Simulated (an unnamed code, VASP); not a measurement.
# SnSeS: VASP beside the unnamed code, part 2 of 2

Wanted: the spread between two codes on one cell, functional and k mesh. The structure shown is the end of the unnamed-code relaxation below.

VASP 6.6.1 and the unnamed code.

So far. Step 4 (Differences): The largest component of a force difference here is 19 meV/Å. A gap on the mesh is an upper bound, since the band edges may lie between its points. Where the cell holds vacuum, a pressure given here is an average over it and none of the material.

### Step 5. The unnamed code: relaxation, PBEsol

Level of this step: the unnamed code beside VASP: Kohn-Sham DFT, plane waves, PBEsol (unnamed code).

This run makes the geometry at which the two programs are then compared.

The structure compared here is the end of the unnamed-code relaxation.

Input file input.yaml:

```yaml
crystal:
  lattice:
    - [3.9107588278, 0.0, 0.0]
    - [-1.9553794139, 3.225539517, 0.0]
    - [0.0, 0.0, 30.0]
  atoms:
    - { symbol: Sn, position: [0.0006076609, 0.0012153219, 0.3339166377] }
    - { symbol: S, position: [0.3332782556, 0.6665565112, 0.3815104236] }
    - { symbol: Se, position: [0.6661140834, 0.3322281668, 0.2812396055] }
  periodic: [true, true, false]
kpoints:
  mp_grid: { grid: [9, 9, 1] }
hamiltonian:
  xc: pbesol
  pseudopotentials: { kind: paw, paw: { folder: soft_1 }, xc_functional: pbe }
scf:
  occupations: { method: gaussian, width: 0.02 }
output:
  forces: true
  stress: true
  eigenvalues: true
relax:
  adjacent_minimum: "off"
  f_tol: 0.001
  max_steps: 60
```

Started as:

```
$ dft run input.yaml --threads 8 --pin off --max-ram 16384MiB --backend cpu --events-out ev --progress --plain --runs-dir out
```

Numbers of over 12 decimals in the logs are rounded to 6 here.

Output:

```text
[...]
Crystal: 3 atoms, lattice volume = 378.429 Å³
Basis set: ecut = 420 eV, 7421 PW (Γ), exchange–correlation on 54×54×432 points (8 copies of the dense FFT grid, shifted against one another)
Bands: 22, of which v1, the nominal top of the filled ones, is band 18 counted from 1 (17 counted from 0)
Symmetry: 2 space group operations
[...]
--- Relaxed structure (5 steps of the walk, 4 accepted, 0 SCFs on fresh bases) ---
  F+E_penalty+E_count = -12259.96664121 eV   max|allowed force component| = 2.183e-4 eV/Å
  cell:  # Å, volume = 378.4292 Å³
    - [3.9107588278, 0.0, 0.0]
    - [-1.9553794139, 3.225539517, 0.0]
    - [0.0, 0.0, 30.0]
  atoms:
    - { symbol: Sn, position: [0.000766422, 0.00153284, 0.333913] }
    - { symbol: S, position: [0.333031, 0.666061, 0.381294] }
    - { symbol: Se, position: [0.666203, 0.332406, 0.281460] }
[key lines of the parts left out:]
SCF converged after 5 iterations
Free energy (F): -12259.966641 eV
Fermi energy:    -5.919879 eV
P = ½ c Tr σ = -1.8006 N/m
```

Run time: 13 s. Hardware: 8 threads of Arm Neoverse V2, shared host; peak memory 0.95 GiB.

### Step 6. VASP: single point, PBEsol, pair 2

The same cell, functional, mesh and smearing now go to VASP, with its own data sets.

Input file INCAR:

```
SYSTEM = SnSeS
PREC = Accurate
ENCUT = 400
EDIFF = 1E-06
NELM = 120
ISMEAR = 0
SIGMA = 0.02
LREAL = .FALSE.
ALGO = Normal
GGA = PS
NBANDS = 19
LORBIT = 11
LWAVE = .FALSE.
LCHARG = .FALSE.
ISIF = 2
LDIPOL = .TRUE.
IDIPOL = 3
DIPOL = 0.5 0.5 0.332
LVHAR = .TRUE.
LASPH = .TRUE.
GGA_COMPAT = .FALSE.
EFERMI = MIDGAP
NELMDL = -8
KPAR = 2
```

Input file POSCAR:

```
SnSeS
1.0
    3.9107588278      0.0000000000      0.0000000000
   -1.9553794139      3.2255395170      0.0000000000
    0.0000000000      0.0000000000     30.0000000000
Sn S Se
1 1 1
Direct
    0.0007664218      0.0015328437      0.3339127981
    0.3330306654      0.6660613308      0.3812942044
    0.6662029126      0.3324058254      0.2814596643
```

Input file KPOINTS:

```
Automatic mesh
0
Gamma
9 9 1
0 0 0
```

PAW data sets: Sn_d, S and Se (PBE family, release 64).

Started as:

```
$ mpirun -np 2 vasp_std
```

Output:

```text
[banner, memory and clock lines left out]
running    2 mpi-ranks, on    1 nodes
[...]
[... a notice as in an earlier step ...]

 LDA part: xc-table for (Slater+PW92), standard interpolation
 POSCAR, INCAR and KPOINTS ok, starting setup
[...]
entering main loop
       N       E                     dE             d eps       ncg     rms          rms(c)
DAV:   1     0.166063383724E+03    0.16606E+03   -0.94190E+03  1150   0.837E+02
DAV:   2     0.708933434146E+01   -0.15897E+03   -0.15478E+03  1251   0.210E+02
DAV:   3    -0.133533405956E+02   -0.20443E+02   -0.20389E+02  1223   0.851E+01
DAV:   4    -0.138814862487E+02   -0.52815E+00   -0.52755E+00  1360   0.172E+01
[...]
DAV:  22    -0.134871346409E+02   -0.37142E-05   -0.51216E-08  1033   0.927E-04    0.971E-04
DAV:  23    -0.134871372624E+02   -0.26216E-05   -0.47939E-08  1005   0.116E-03    0.235E-04
DAV:  24    -0.134871379100E+02   -0.64761E-06   -0.96214E-09   959   0.395E-04
   1 F= -.13487138E+02 E0= -.13487138E+02  d E =0.000000E+00
```

From OUTCAR (step 6):

```text
  Total       -2.1951869     -0.6303178      0.0114592      0.0000000     -0.0014857      0.0000000
  in kB       -9.2938879     -2.6686122      0.0485154      0.0000000     -0.0062902      0.0000000
  external PRESSURE =      -3.9713283 kB  Pullay stress =       0.0000000 kB

 POSITION                                       TOTAL-FORCE (eV/Angst)
 -----------------------------------------------------------------------------------
     -0.00000      0.00494     10.01738        -0.000000      0.003737      0.010794
      0.00000      2.14841     11.43883         0.000000     -0.002557      0.007357
      1.95538      1.07219      8.44379         0.000000     -0.001180     -0.018151
 -----------------------------------------------------------------------------------
    total drift:                                0.000001     -0.000251      0.001311

  FREE ENERGIE OF THE ION-ELECTRON SYSTEM (eV)
  ---------------------------------------------------
  free  energy   TOTEN  =       -13.4871379100 eV

  energy  without entropy=      -13.4871379100  energy(sigma->0) =      -13.48713791

[... 1 part as in an earlier step ...]

[... 2 further parts left out ...]
[key lines of the parts left out:]
E-fermi :  -3.8693
```

The run ends at a pressure of -0.40 GPa, with forces up to 0.018 eV/Å.

### Step 7. Side by side

What differs besides the data sets and the points named for the pairs above, as far as they apply: the data sets hold 36 valence electrons in the unnamed code (on its PAW soft_1 files) and 26 in VASP. Total energies have different zeros and are not compared.

Compared:

| quantity | unnamed code | VASP | difference |
| --- | --- | --- | --- |
| gap on the k mesh (eV) | 0.824 | 0.821 | +0.004 |

The largest component of a force difference here is 18 meV/Å. A gap on the mesh is an upper bound, since the band edges may lie between its points. Where the cell holds vacuum, a pressure given here is an average over it and none of the material.

### Step 8. The unnamed code: relaxation, PBEsol

This run makes the geometry at which the two programs are then compared.

The structure compared here is the end of the unnamed-code relaxation.

input.yaml, the sections that differ from step 5:

```yaml
crystal:
  lattice:
    - [3.6127962503, 0.0, 0.0]
    - [-1.8063981251, 3.225539517, 0.0]
    - [0.0, 0.0, 30.0]
  atoms:
    - { symbol: Sn, position: [-0.0002695352, -0.0005390704, 0.3339270371] }
    - { symbol: S, position: [0.3327220656, 0.6654441311, 0.3827986126] }
    - { symbol: Se, position: [0.6675474696, 0.3350949393, 0.2799410172] }
  periodic: [true, true, false]
# kpoints, hamiltonian, scf, output, relax: as in step 5
```

Started as:

```
$ dft run input.yaml --threads 8 --pin off --max-ram 16384MiB --backend cpu --events-out ev --progress --plain --runs-dir out
```

Output:

```text
[...]
Crystal: 3 atoms, lattice volume = 349.597 Å³
Basis set: ecut = 420 eV, 6821 PW (Γ), exchange–correlation on 50×50×432 points (8 copies of the dense FFT grid, shifted against one another)
Bands: 22, of which v1, the nominal top of the filled ones, is band 18 counted from 1 (17 counted from 0)
Symmetry: 2 space group operations
[...]
F+E_penalty+E_count = -12259.99779085 eV   max|allowed force component| = 6.001e-4 eV/Å
  cell:  # Å, volume = 349.5965 Å³
    - [3.6127962503, -2.800157781075335e-11, 0.0]
    - [-1.806398125125, 3.225540, 0.0]
    - [0.0, 0.0, 30.0]
  atoms:
    - { symbol: Sn, position: [-0.000384465, -0.000768929, 0.333928] }
    - { symbol: S, position: [0.332253, 0.664506, 0.383012] }
    - { symbol: Se, position: [0.668131, 0.336263, 0.279727] }
[key lines of the parts left out:]
SCF converged after 4 iterations
Free energy (F): -12259.997791 eV
Fermi energy:    -5.522513 eV
P = ½ c Tr σ = 1.4299 N/m
```

It took 14 s on 8 threads of Arm Neoverse V2, shared host; peak memory 0.9 GiB.

### Step 9. VASP: single point, PBEsol, pair 3

The same cell, functional, mesh and smearing now go to VASP, with its own data sets.

INCAR is that of step 6.

Input file POSCAR:

```
SnSeS
1.0
    3.6127962503      0.0000000000      0.0000000000
   -1.8063981251      3.2255395170      0.0000000000
    0.0000000000      0.0000000000     30.0000000000
Sn S Se
1 1 1
Direct
    0.9996155353      0.9992310707      0.3339282032
    0.3322531230      0.6645062460      0.3830116484
    0.6681313416      0.3362626833      0.2797268153
```

KPOINTS is that of step 6.

Started as:

```
$ mpirun -np 2 vasp_std
```

Output:

```text
[... set-up lines as in an earlier step ...]
 entering main loop
       N       E                     dE             d eps       ncg     rms          rms(c)
DAV:   1     0.169407832881E+03    0.16941E+03   -0.95538E+03  1142   0.853E+02
DAV:   2     0.643876658558E+01   -0.16297E+03   -0.15822E+03  1250   0.216E+02
DAV:   3    -0.133408614620E+02   -0.19780E+02   -0.19717E+02  1224   0.866E+01
DAV:   4    -0.138908848102E+02   -0.55002E+00   -0.54925E+00  1340   0.175E+01
[...]
DAV:  24    -0.135169312212E+02   -0.15100E-05   -0.18423E-08  1031   0.524E-04    0.664E-04
DAV:  25    -0.135169324777E+02   -0.12564E-05   -0.17690E-08   976   0.420E-04    0.146E-04
DAV:  26    -0.135169329995E+02   -0.52181E-06   -0.54541E-09   973   0.259E-04
   1 F= -.13516933E+02 E0= -.13516933E+02  d E =-.669513-130
```

Parts of OUTCAR (step 9):

```text
  Total        1.7065427      0.3960927      0.0185825      0.0000000     -0.0012369     -0.0000000
  in kB        7.8209707      1.8152663      0.0851624      0.0000000     -0.0056686     -0.0000000
  external PRESSURE =       3.2404665 kB  Pullay stress =       0.0000000 kB

 POSITION                                       TOTAL-FORCE (eV/Angst)
 -----------------------------------------------------------------------------------
      1.80640      3.22306     10.01785        -0.000000     -0.001737      0.014936
      0.00000      2.14339     11.49035         0.000000      0.000441      0.007277
      1.80640      1.08463      8.39180         0.000000      0.001297     -0.022213
 -----------------------------------------------------------------------------------
    total drift:                               -0.000000      0.000172      0.000130

  FREE ENERGIE OF THE ION-ELECTRON SYSTEM (eV)
  ---------------------------------------------------
  free  energy   TOTEN  =       -13.5169329995 eV

  energy  without entropy=      -13.5169329995  energy(sigma->0) =      -13.51693300

[... 1 part as in an earlier step ...]

[... 2 further parts left out ...]
[key lines of the parts left out:]
E-fermi :  -3.3322
```

The run ends at a pressure of 0.32 GPa, with forces up to 0.022 eV/Å.

### Step 10. Comparison

What differs besides the data sets and the points named for the pairs above, as far as they apply: the data sets hold 36 valence electrons in the unnamed code (on its PAW soft_1 files) and 26 in VASP. Total energies have different zeros and are not compared.

Compared:

| quantity | unnamed code | VASP | difference |
| --- | --- | --- | --- |
| gap on the k mesh (eV) | 0.687 | 0.684 | +0.003 |

The largest component of a force difference here is 22 meV/Å. A gap on the mesh is an upper bound, since the band edges may lie between its points. Where the cell holds vacuum, a pressure given here is an average over it and none of the material.

### Step 11. Outcome

| Quantity | Value |
| --- | --- |
| difference in gap on the k mesh (single point, PBEsol, pair 1) | 0.0030 eV |
| r.m.s. force difference (single point, PBEsol, pair 1) | 7.7 meV/Å |
| difference in gap on the k mesh (single point, PBEsol, pair 2) | 0.0038 eV |
| r.m.s. force difference (single point, PBEsol, pair 2) | 7.6 meV/Å |
| difference in gap on the k mesh (single point, PBEsol, pair 3) | 0.0034 eV |
| r.m.s. force difference (single point, PBEsol, pair 3) | 9.4 meV/Å |

In words: The r.m.s. force difference is 9.4 meV/Å (single point, PBEsol, pair 3), within the 12 meV/Å picked in this series as the mark of a large difference. The data sets hold unlike numbers of valence electrons (36 in the unnamed code and 26 in VASP), so part of the differences may come from the potentials. 13 further pairs of this series are not shown here. Such differences can come from data sets, numerical settings and the points named under the comparisons, not from the functional's error against experiment.

[Lines on the potential files, build, host, timing and source positions are cut from VASP's logs without a mark.]

[Logs are printed without paths, hosts, clocks, repeated set-up lines and the standing remarks that a program may print on its own settings, such as how far it seeks lower states.]

[Hosts, paths, dates, database ids (printed as entryN), source tags and the programs' standing remarks are cut or masked in the printed files.]

[VASP runs that did not converge can be left out without a line of their own.]
